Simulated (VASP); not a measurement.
# GdNi: structure and properties in VASP, part 6 of 14

Wanted: the relaxed cell of GdNi and its properties. The start is a cell from a database of measured crystal structures.

VASP 6.6.1, plane waves and PAW; the level of theory is named at each step.

Still holding for the runs below: The k-mesh is coarse for a metal. A U on the itinerant d states of such a compound is hard to justify; it moves the bands at the Fermi level and favours large moments.

So far, largest spin moment in the PAW sphere (μB): step 2 (magnetic start: ferromagnetic) 7.01; step 3 (magnetic start: antiferromagnetic within the cell) 6.95; step 4 (magnetic start: antiferromagnetic, q = (0, 0, 1/2)) 6.96.

### 6. Magnetic start: antiferromagnetic, q = (1/2, 1/2, 0)

Level of this step: PBEsol, DFT+U (Gd f 7 eV, Ni d 3 eV), spin-polarised from an antiferromagnetic start; plane waves and PAW (Gd, Ni) (VASP).

Next, a pattern with opposite moments, which needs a doubled cell; q is given in the reciprocal vectors of the primitive cell.

The input, INCAR:

```
SYSTEM = GdNi
PREC = Accurate
ENCUT = 450
EDIFF = 1E-06
NELM = 150
ISMEAR = 1
SIGMA = 0.2
LREAL = .FALSE.
ALGO = Normal
GGA = PS
NBANDS = 73
ISPIN = 2
MAGMOM = 7 -7 7 -7 1 -1 1 -1
LDAU = .TRUE.
LDAUTYPE = 2
LDAUL = 3 2
LDAUU = 7 3
LDAUJ = 0 0
LDAUPRINT = 1
LASPH = .TRUE.
LMAXMIX = 6
AMIX = 0.2
BMIX = 1E-04
AMIX_MAG = 0.8
BMIX_MAG = 1E-04
LORBIT = 11
LWAVE = .FALSE.
LCHARG = .FALSE.
KPAR = 8
ISIF = 2
```

The input, POSCAR:

```
GdNi
1.0
    3.7780000000    -10.3650000000      0.0000000000
    3.7780000000      0.0000000000      0.0000000000
    0.0000000000      0.0000000000      4.2210000000
Gd Ni
4 4
Direct
    0.3600000000      0.1400000000      0.2500000000
    0.8600000000      0.1400000000      0.2500000000
    0.6400000000      0.8600000000      0.7500000000
    0.1400000000      0.8600000000      0.7500000000
    0.0720000000      0.4280000000      0.2500000000
    0.5720000000      0.4280000000      0.2500000000
    0.9280000000      0.5720000000      0.7500000000
    0.4280000000      0.5720000000      0.7500000000
```

The input, KPOINTS:

```
Automatic mesh
0
Gamma
6 6 5
0 0 0
```

PAW data sets: Gd and Ni (PBE family, release 64).

Launch:

```
> mpirun -np 8 vasp_std
```

What it wrote:

```text
[... set-up lines as in an earlier step ...]
 entering main loop
       N       E                     dE             d eps       ncg     rms          rms(c)
DAV:   1     0.131394829617E+04    0.13139E+04   -0.27005E+04 20732   0.666E+03
DAV:   2     0.453012182777E+03   -0.86094E+03   -0.75822E+03 23224   0.123E+03
DAV:   3     0.619867376927E+02   -0.39103E+03   -0.35999E+03 18573   0.406E+02
DAV:   4    -0.199044459066E+02   -0.81891E+02   -0.79203E+02 22303   0.188E+02
DAV:   5    -0.359335637581E+02   -0.16029E+02   -0.15660E+02 27923   0.102E+02    0.408E+02
DAV:   6    -0.605899925269E+02   -0.24656E+02   -0.30986E+01 24394   0.215E+02    0.328E+02
DAV:   7    -0.650910532281E+02   -0.45011E+01   -0.35086E+01 27821   0.856E+01    0.184E+02
DAV:   8    -0.831549812019E+02   -0.18064E+02   -0.12185E+02 25865   0.119E+02    0.516E+01
DAV:   9    -0.625088094225E+02    0.20646E+02   -0.52656E+01 25261   0.327E+02    0.135E+02
DAV:  10    -0.653622363008E+02   -0.28534E+01   -0.29676E+01 26150   0.426E+01    0.101E+02
DAV:  11    -0.663143827030E+02   -0.95215E+00   -0.86793E+00 26664   0.216E+01    0.155E+02
DAV:  12    -0.662270859997E+02    0.87297E-01   -0.31475E+00 25792   0.141E+01    0.244E+02
DAV:  13    -0.663474170864E+02   -0.12033E+00   -0.99455E-01 25640   0.756E+00    0.260E+02
DAV:  14    -0.663233765203E+02    0.24041E-01   -0.12206E+00 23968   0.109E+01    0.218E+02
DAV:  15    -0.663951321560E+02   -0.71756E-01   -0.37633E-01 26192   0.520E+00    0.256E+02
DAV:  16    -0.664587443491E+02   -0.63612E-01   -0.57492E-01 20263   0.852E+00    0.302E+02
DAV:  17    -0.666198142781E+02   -0.16107E+00   -0.41193E-01 26328   0.559E+00    0.300E+02
DAV:  18    -0.665853448674E+02    0.34469E-01   -0.13003E-01 24703   0.400E+00    0.236E+02
DAV:  19    -0.664621174861E+02    0.12323E+00   -0.12467E-01 23496   0.502E+00    0.183E+02
DAV:  20    -0.663636234335E+02    0.98494E-01   -0.12459E-01 25608   0.431E+00    0.117E+02
DAV:  21    -0.663060493852E+02    0.57574E-01   -0.76999E-02 24207   0.248E+00    0.736E+01
DAV:  22    -0.662826675686E+02    0.23382E-01   -0.59317E-02 25768   0.197E+00    0.384E+01
DAV:  23    -0.662800377623E+02    0.26298E-02   -0.19944E-02 27262   0.984E-01    0.239E+01
DAV:  24    -0.662772628714E+02    0.27749E-02   -0.59513E-03 23150   0.706E-01    0.140E+01
DAV:  25    -0.662760383075E+02    0.12246E-02   -0.56485E-03 26811   0.775E-01    0.596E+00
DAV:  26    -0.662758407194E+02    0.19759E-03   -0.30276E-03 27281   0.432E-01    0.168E+00
DAV:  27    -0.662759260039E+02   -0.85284E-04   -0.13734E-03 27001   0.275E-01    0.287E-01
DAV:  28    -0.662759683504E+02   -0.42346E-04   -0.46514E-04 24910   0.185E-01    0.305E-01
DAV:  29    -0.662759979492E+02   -0.29599E-04   -0.29997E-04 27227   0.129E-01    0.364E-01
DAV:  30    -0.662760141104E+02   -0.16161E-04   -0.12868E-04 23763   0.974E-02    0.824E-02
DAV:  31    -0.662760173140E+02   -0.32036E-05   -0.80195E-05 25072   0.755E-02    0.327E-01
DAV:  32    -0.662760203947E+02   -0.30807E-05   -0.42810E-05 23608   0.607E-02    0.114E-01
DAV:  33    -0.662760215744E+02   -0.11797E-05   -0.22463E-05 21304   0.435E-02    0.210E-02
DAV:  34    -0.662760226596E+02   -0.10853E-05   -0.10228E-05 17704   0.331E-02    0.279E-02
DAV:  35    -0.662760230786E+02   -0.41895E-06   -0.42324E-06 13432   0.297E-02
   1 F= -.66276023E+02 E0= -.66269912E+02  d E =-.183328E-01  mag=     0.0000
```

Elapsed: 6 min, on 8 MPI ranks of Intel Xeon 6975P-C (Granite Rapids), shared host; peak memory 6.2 GiB; 38 min of CPU time.

From OUTCAR (step 6):

```text
   k-points           NKPTS =     48   k-points in BZ     NKDIM =     48   number of bands    NBANDS=     73

   ENCUT  =  450.0 eV  33.07 Ry    5.75 a.u.  19.08  6.53  7.30*2*pi/ulx,y,z

   NELECT =     112.0000    total number of electrons

atom =   1  type =  1  l = 3

 onsite density matrix

spin component  1

  0.9905 -0.0000  0.0002 -0.0000 -0.0000  0.0000 -0.0000
 -0.0000  0.9907 -0.0000  0.0000 -0.0000  0.0000 -0.0000
  0.0002 -0.0000  0.9905  0.0000 -0.0000 -0.0000  0.0000
 -0.0000  0.0000  0.0000  0.9909  0.0000 -0.0002 -0.0000
 -0.0000 -0.0000 -0.0000  0.0000  0.9903 -0.0000 -0.0001
  0.0000  0.0000 -0.0000 -0.0002 -0.0000  0.9906 -0.0000
 -0.0000 -0.0000  0.0000 -0.0000 -0.0001 -0.0000  0.9905

spin component  2

  0.0023  0.0000  0.0005  0.0000 -0.0000 -0.0000  0.0000
  0.0000  0.0026  0.0000 -0.0000 -0.0000 -0.0000  0.0000
  0.0005  0.0000  0.0020  0.0000  0.0000 -0.0000 -0.0000
  0.0000 -0.0000  0.0000  0.0023 -0.0000 -0.0003 -0.0000
 -0.0000 -0.0000  0.0000 -0.0000  0.0029  0.0000  0.0006
 -0.0000 -0.0000 -0.0000 -0.0003  0.0000  0.0034 -0.0000
  0.0000  0.0000 -0.0000 -0.0000  0.0006 -0.0000  0.0027

 occupancies and eigenvectors

  o =  0.0016  v =  0.0000  0.0000  0.0000  0.0000  0.0000  0.0000  0.0000 -0.6156  0.0000  0.7881  0.0000 -0.0000 -0.0000  0.0000      0.0000  0.0000  0.0000  0.0000  0.0000  0.0000  0.0000  0.0000  0.0000  0.0000  0.0000  0.0000  0.0000  0.0000
  o =  0.0022  v =  0.0000  0.0000  0.0000  0.0000  0.0000  0.0000  0.0000  0.0000  0.0000 -0.0000  0.0000 -0.6479  0.0000  0.7617      0.0000  0.0000  0.0000  0.0000  0.0000  0.0000  0.0000  0.0000  0.0000  0.0000  0.0000  0.0000  0.0000  0.0000
  o =  0.0022  v =  0.0000  0.0000  0.0000  0.0000  0.0000  0.0000  0.0000  0.0000  0.0000 -0.0000  0.9648  0.0000  0.2631 -0.0000      0.0000  0.0000  0.0000  0.0000  0.0000  0.0000  0.0000  0.0000  0.0000  0.0000  0.0000  0.0000  0.0000  0.0000
  o =  0.0026  v =  0.0000  0.0000  0.0000  0.0000  0.0000  0.0000  0.0000  0.0000  1.0000 -0.0000 -0.0000  0.0000 -0.0000 -0.0000      0.0000  0.0000  0.0000  0.0000  0.0000  0.0000  0.0000  0.0000  0.0000  0.0000  0.0000  0.0000  0.0000  0.0000
  o =  0.0027  v =  0.0000  0.0000  0.0000  0.0000  0.0000  0.0000  0.0000 -0.7881 -0.0000 -0.6156 -0.0000  0.0000  0.0000 -0.0000      0.0000  0.0000  0.0000  0.0000  0.0000  0.0000  0.0000  0.0000  0.0000  0.0000  0.0000  0.0000  0.0000  0.0000
  o =  0.0034  v =  0.0000  0.0000  0.0000  0.0000  0.0000  0.0000  0.0000  0.0000  0.0000  0.0000  0.0000  0.7617 -0.0000  0.6479      0.0000  0.0000  0.0000  0.0000  0.0000  0.0000  0.0000  0.0000  0.0000  0.0000  0.0000  0.0000  0.0000  0.0000
  o =  0.0034  v =  0.0000  0.0000  0.0000  0.0000  0.0000  0.0000  0.0000  0.0000  0.0000  0.0000 -0.2631  0.0000  0.9648  0.0000      0.0000  0.0000  0.0000  0.0000  0.0000  0.0000  0.0000  0.0000  0.0000  0.0000  0.0000  0.0000  0.0000  0.0000
  o =  0.9903  v =  0.0000 -0.0000 -0.0000  0.0000 -0.9128  0.0000 -0.4085  0.0000  0.0000  0.0000  0.0000  0.0000  0.0000  0.0000      0.0000  0.0000  0.0000  0.0000  0.0000  0.0000  0.0000  0.0000  0.0000  0.0000  0.0000  0.0000  0.0000  0.0000
  o =  0.9903  v =  0.6392  0.0000 -0.7691  0.0000  0.0000 -0.0000  0.0000  0.0000  0.0000  0.0000  0.0000  0.0000  0.0000  0.0000      0.0000  0.0000  0.0000  0.0000  0.0000  0.0000  0.0000  0.0000  0.0000  0.0000  0.0000  0.0000  0.0000  0.0000
  o =  0.9905  v =  0.0000  0.0000 -0.0000 -0.4764 -0.0000 -0.8792  0.0000  0.0000  0.0000  0.0000  0.0000  0.0000  0.0000  0.0000      0.0000  0.0000  0.0000  0.0000  0.0000  0.0000  0.0000  0.0000  0.0000  0.0000  0.0000  0.0000  0.0000  0.0000
  o =  0.9906  v =  0.0000 -0.0000 -0.0000 -0.0000  0.4085 -0.0000 -0.9128  0.0000  0.0000  0.0000  0.0000  0.0000  0.0000  0.0000      0.0000  0.0000  0.0000  0.0000  0.0000  0.0000  0.0000  0.0000  0.0000  0.0000  0.0000  0.0000  0.0000  0.0000
[...]
o =  0.8157  v =  0.0000 -0.0000  0.7038 -0.0000 -0.7104  0.0000  0.0000  0.0000  0.0000  0.0000      0.0000  0.0000  0.0000  0.0000  0.0000  0.0000  0.0000  0.0000  0.0000  0.0000
  o =  0.8400  v =  0.0000  0.0000  0.0000  0.0000  0.0000  0.0000 -1.0000 -0.0000 -0.0000 -0.0000      0.0000  0.0000  0.0000  0.0000  0.0000  0.0000  0.0000  0.0000  0.0000  0.0000
  o =  0.8483  v =  0.0000  0.0000  0.0000  0.0000  0.0000  0.0000  0.0000 -0.7009  0.0000  0.7133      0.0000  0.0000  0.0000  0.0000  0.0000  0.0000  0.0000  0.0000  0.0000  0.0000
  o =  0.8622  v =  1.0000  0.0000  0.0000  0.0000  0.0000  0.0000  0.0000  0.0000  0.0000  0.0000      0.0000  0.0000  0.0000  0.0000  0.0000  0.0000  0.0000  0.0000  0.0000  0.0000
  o =  0.8678  v =  0.0000  0.0000 -0.7104 -0.0000 -0.7038  0.0000  0.0000  0.0000  0.0000  0.0000      0.0000  0.0000  0.0000  0.0000  0.0000  0.0000  0.0000  0.0000  0.0000  0.0000
  o =  0.8715  v =  0.0000 -0.0000  0.0000 -1.0000  0.0000  0.0000  0.0000  0.0000  0.0000  0.0000      0.0000  0.0000  0.0000  0.0000  0.0000  0.0000  0.0000  0.0000  0.0000  0.0000
  o =  0.8741  v =  0.0000  0.0000  0.0000  0.0000  0.0000  0.0000  0.0000 -0.7133  0.0000 -0.7009      0.0000  0.0000  0.0000  0.0000  0.0000  0.0000  0.0000  0.0000  0.0000  0.0000
  o =  0.8795  v =  0.0000  0.0000  0.0000  0.0000  0.0000  1.0000  0.0000  0.0000  0.0000  0.0000      0.0000  0.0000  0.0000  0.0000  0.0000  0.0000  0.0000  0.0000  0.0000  0.0000
  o =  0.8929  v =  0.0000  0.0000  0.0000  0.0000  0.0000  0.0000 -0.0000  0.0000  1.0000  0.0000      0.0000  0.0000  0.0000  0.0000  0.0000  0.0000  0.0000  0.0000  0.0000  0.0000

 E-fermi :   4.6416

 spin component 1
 k-point     1 :       0.0000    0.0000    0.0000
  band No.  band energies     occupation
    ...
     50       3.1000      1.00000
     51       3.2107      1.00000
     52       3.2532      1.00000
     53       3.3376      1.00000
     54       3.4979      1.00000
     55       5.0906     -0.00335
     56       5.5117     -0.00000
     57       5.5295     -0.00000
     58       5.5886     -0.00000
     59       5.8573     -0.00000
    ...

 k-point     2 :       0.1667    0.0000    0.0000
  band No.  band energies     occupation
    ...
     50       3.0961      1.00000
     51       3.2190      1.00000
     52       3.2552      1.00000
     53       3.3324      1.00000
     54       3.4960      1.00000
     55       5.1063     -0.00246
     56       5.4727     -0.00000
     57       5.5298     -0.00000
     58       5.6045     -0.00000
     59       5.8409     -0.00000
    ...

  Total       -4.5824862     -4.9447750     -5.2278856      0.0000000      0.0000000      0.0000000
  in kB      -44.4186274    -47.9303398    -50.6745672      0.0000000      0.0000000      0.0000000
  external PRESSURE =     -47.6745115 kB  Pullay stress =       0.0000000 kB

 POSITION                                       TOTAL-FORCE (eV/Angst)
 -----------------------------------------------------------------------------------
      1.88900     -3.73140      1.05525        -0.000000     -0.324295     -0.000000
      3.77800     -8.91390      1.05525        -0.000000     -0.324295     -0.000000
      5.66700     -6.63360      3.16575         0.000000      0.324295     -0.000000
      3.77800     -1.45110      3.16575         0.000000      0.324295      0.000000
      1.88900     -0.74628      1.05525         0.000000      0.077451      0.000000
      3.77800     -5.92878      1.05525         0.000000      0.077451     -0.000000
      5.66700     -9.61872      3.16575        -0.000000     -0.077451      0.000000
      3.77800     -4.43622      3.16575        -0.000000     -0.077451      0.000000
 -----------------------------------------------------------------------------------
    total drift:                                0.000000      0.000000     -0.000000

  FREE ENERGIE OF THE ION-ELECTRON SYSTEM (eV)
  ---------------------------------------------------
  free  energy   TOTEN  =       -66.2760230786 eV

  energy  without entropy=      -66.2576903180  energy(sigma->0) =      -66.26991216

 magnetization (x)
# of ion       s       p       d       f       tot
--------------------------------------------------
    1        0.005  -0.067   0.120   6.911   6.969
    2       -0.005   0.067  -0.120  -6.911  -6.969
    3        0.005  -0.067   0.120   6.911   6.969
    4       -0.005   0.067  -0.120  -6.911  -6.969
    5        0.011  -0.032   0.116   0.000   0.094
    6       -0.011   0.032  -0.116   0.000  -0.094
    7        0.011  -0.032   0.116   0.000   0.094
    8       -0.011   0.032  -0.116   0.000  -0.094
--------------------------------------------------
tot          0.000  -0.000   0.000   0.000  -0.000

[... 2 parts as in an earlier step ...]

[... 13 further parts left out ...]
```

Numbers from this step:

| Item | Value |
| --- | --- |
| SCF cycles | 35 |
| irreducible k-points | 48 |
| symmetry operations | 8 |
| free energy (TOTEN) | -66.2760 eV |
| energy at zero smearing | -66.2699 eV |
| Fermi energy | 4.642 eV |
| pressure | -4.767 GPa |

Spin moment in the PAW sphere by atom:

```
atom  spin moment in the PAW sphere (μB)
 Gd1                                6.97
 Gd2                               -6.97
 Gd3                                6.97
 Gd4                               -6.97
 Ni5                                0.09
 Ni6                               -0.09
 Ni7                                0.09
 Ni8                               -0.09
```

Force by atom:

```
atom  x (eV/Å)  y (eV/Å)  z (eV/Å)   size
 Gd1     0.000    -0.324     0.000  0.324
 Gd2     0.000    -0.324     0.000  0.324
 Gd3     0.000     0.324     0.000  0.324
 Gd4     0.000     0.324     0.000  0.324
 Ni5     0.000     0.077     0.000  0.077
 Ni6     0.000     0.077     0.000  0.077
 Ni7     0.000    -0.077     0.000  0.077
 Ni8     0.000    -0.077     0.000  0.077
```

The energy lies +10.9 meV an atom from the first pattern. The run ends antiferromagnetic with a largest moment of 6.97 μB, and the mesh shows no gap.

### 7. The orders side by side

This step: collinear orders at PBEsol, DFT+U (Gd f 7 eV, Ni d 3 eV); plane waves and PAW (VASP 6.6.1).

Derived from the runs above.

Patterns, by row:

```
                                 start  atoms  energy less that of the first (meV/atom)  largest site moment (μB)          end state
                         ferromagnetic      4                                         0                      7.01      ferromagnetic
     antiferromagnetic within the cell      4                                      15.1                      6.95  antiferromagnetic
    antiferromagnetic, q = (0, 0, 1/2)      8                                       7.3                      6.96  antiferromagnetic
antiferromagnetic, q = (1/2, 1/2, 1/2)      8                                       7.5                      6.96  antiferromagnetic
  antiferromagnetic, q = (1/2, 1/2, 0)      8                                      10.9                      6.97  antiferromagnetic
```

The session goes on in the lowest magnetic state found: ferromagnetic. The patterns fill cells of other size, so they are sampled unlike, which blurs small differences between them. The next one lies 7.3 meV an atom higher.

(Part 6 of 14 ends here.)

[Lines on the potential files, build, host, timing and source positions are cut from VASP's logs without a mark.]

[Logs are printed without paths, hosts, clocks, repeated set-up lines and the standing remarks that a program may print on its own settings, such as how far it seeks lower states.]

[Hosts, paths, dates, database ids (printed as entryN), source tags and the programs' standing remarks are cut or masked in the printed files.]

[A measured line is paired with the nearest computed mode of its activity, which favours agreement.]

[In band tables of VASP the shares of atoms and orbitals are scaled to a sum of 1 inside the atoms' spheres.]
